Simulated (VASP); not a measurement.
Calculation: RPBE GGA, VASP's PBE PAW potentials (set 64) (plane waves; VASP).

Input for VASP

File KPOINTS:
```
Automatic mesh
0
Gamma
8 8 8
0 0 0
```

INCAR:
```
LASPH = .True.
LWAVE = .False.
LREAL = .False.
PREC = Accurate
NELM = 100
ENCUT = 520   # plane-wave cut-off (eV)
ISMEAR = 1   # Methfessel-Paxton
SIGMA = 0.1   # width (eV)
ALGO = Normal   # blocked Davidson
LCHARG = .False.
ISIF = 2   # forces and stress, cell fixed
SYSTEM = Mg2Sn
GGA = RP
EDIFF = 1E-7
LMAXMIX = 4
```

File POSCAR:
```
Mg2Sn
1
    0.0000000000     3.5047483734     3.5047483734
    3.5047483734     0.0000000000     3.5047483734
    3.5047483734     3.5047483734     0.0000000000
Mg Sn
2 1
Direct
  0.2500000000   0.2500000000   0.2500000000
  0.7500000000   0.7500000000   0.7500000000
  1.0000000000   0.0000000000   1.0000000000
```

POTCAR, in this order: Mg Sn_d (PBE.64 set). Program: vasp_std.

The run wrote:

File OUTCAR:
```
 ion  position               nearest neighbor table
   1  0.250  0.250  0.250-   3 3.04   3 3.04   3 3.04   3 3.04   2 3.50   2 3.50   2 3.50   2 3.50
                             2 3.50   2 3.50
   2  0.750  0.750  0.750-   3 3.04   3 3.04   3 3.04   3 3.04   1 3.50   1 3.50   1 3.50   1 3.50
                             1 3.50   1 3.50
   3  0.000  0.000  0.000-   2 3.04   2 3.04   2 3.04   1 3.04   2 3.04   1 3.04   1 3.04   1 3.04
  LATTYP: Found a face centered cubic cell.
 ALAT       =     7.0094967468
 Subroutine PRICEL returns:
 Original cell was already a primitive cell.
 Subroutine GETGRP returns: Found 48 space group operations
The static configuration has the point symmetry O_h .
The dynamic configuration has the point symmetry O_h .
 Subroutine INISYM returns: Found 48 space group operations
 Subroutine IBZKPT returns following result:
 Found     29 irreducible k-points:

 Following reciprocal coordinates:
            Coordinates               Weight
  0.000000  0.000000  0.000000      1.000000
  0.125000  0.000000  0.000000      8.000000
  0.250000  0.000000  0.000000      8.000000
  0.375000  0.000000  0.000000      8.000000
  0.500000  0.000000  0.000000      4.000000
  0.125000  0.125000  0.000000      6.000000
  0.250000  0.125000  0.000000     24.000000
  0.375000  0.125000  0.000000     24.000000
  0.500000  0.125000  0.000000     24.000000
 -0.375000  0.125000  0.000000     24.000000
 -0.250000  0.125000  0.000000     24.000000
 -0.125000  0.125000  0.000000     12.000000
  0.250000  0.250000  0.000000      6.000000
  0.375000  0.250000  0.000000     24.000000
  0.500000  0.250000  0.000000     24.000000
 -0.375000  0.250000  0.000000     24.000000
 -0.250000  0.250000  0.000000     12.000000
  0.375000  0.375000  0.000000      6.000000
  0.500000  0.375000  0.000000     24.000000
 -0.375000  0.375000  0.000000     12.000000
  0.500000  0.500000  0.000000      3.000000
...
```

OSZICAR:
```
       N       E                     dE             d eps       ncg     rms          rms(c)
DAV:   1     0.889552979499E+02    0.88955E+02   -0.85118E+03   754   0.138E+03
DAV:   2     0.199753944436E+00   -0.88756E+02   -0.87119E+02   769   0.302E+02
DAV:   3    -0.677147304949E+01   -0.69712E+01   -0.68123E+01   974   0.843E+01
DAV:   4    -0.694850680641E+01   -0.17703E+00   -0.17698E+00   907   0.147E+01
DAV:   5    -0.695495821872E+01   -0.64514E-02   -0.64512E-02  1052   0.261E+00    0.303E+00
DAV:   6    -0.672974929030E+01    0.22521E+00   -0.29551E-01   904   0.254E+00    0.172E+00
DAV:   7    -0.667938187497E+01    0.50367E-01   -0.21932E-01   924   0.303E+00    0.513E-01
DAV:   8    -0.668261584886E+01   -0.32340E-02   -0.19364E-02   874   0.189E+00    0.169E-01
DAV:   9    -0.668315671847E+01   -0.54087E-03   -0.20921E-03   879   0.572E-01    0.385E-02
DAV:  10    -0.668318858231E+01   -0.31864E-04   -0.19485E-04   864   0.100E-01    0.186E-02
DAV:  11    -0.668326214734E+01   -0.73565E-04   -0.16534E-04   784   0.101E-01    0.151E-02
DAV:  12    -0.668326510182E+01   -0.29545E-05   -0.11639E-05   942   0.262E-02    0.104E-02
DAV:  13    -0.668326576908E+01   -0.66726E-06   -0.35111E-06   814   0.184E-02    0.126E-03
DAV:  14    -0.668326590375E+01   -0.13466E-06   -0.18918E-07   885   0.386E-03    0.158E-03
DAV:  15    -0.668326592826E+01   -0.24517E-07   -0.51216E-08   577   0.264E-03
   1 F= -.66832659E+01 E0= -.66831406E+01  d E =-.376018E-03
```

OUTCAR:
```
------------------------ aborting loop because EDIFF is reached ----------------------------------------
  FORCE on cell =-STRESS in cart. coord.  units (eV):
  Direction    XX          YY          ZZ          XY          YZ          ZX
  --------------------------------------------------------------------------------------
  Total       -1.0557300     -1.0557300     -1.0557300     -0.0000000      0.0000000      0.0000000
  in kB      -19.6454923    -19.6454923    -19.6454923     -0.0000000      0.0000000      0.0000000
  external PRESSURE =     -19.6454923 kB  Pullay stress =       0.0000000 kB
  volume of cell :       86.10
      direct lattice vectors                 reciprocal lattice vectors
     0.000000000  3.504748373  3.504748373    -0.142663594  0.142663594  0.142663594
     3.504748373  0.000000000  3.504748373     0.142663594 -0.142663594  0.142663594
     3.504748373  3.504748373  0.000000000     0.142663594  0.142663594 -0.142663594
  FREE ENERGIE OF THE ION-ELECTRON SYSTEM (eV)
  ---------------------------------------------------
  free  energy   TOTEN  =        -6.6832659283 eV

  energy  without entropy=       -6.6828899104  energy(sigma->0) =       -6.68314059
```
(Selected blocks of OUTCAR.)

The compound is Mg2Sn in the antifluorite structure. This cell is one point of a volume scan, at 1.06 of the reference volume.
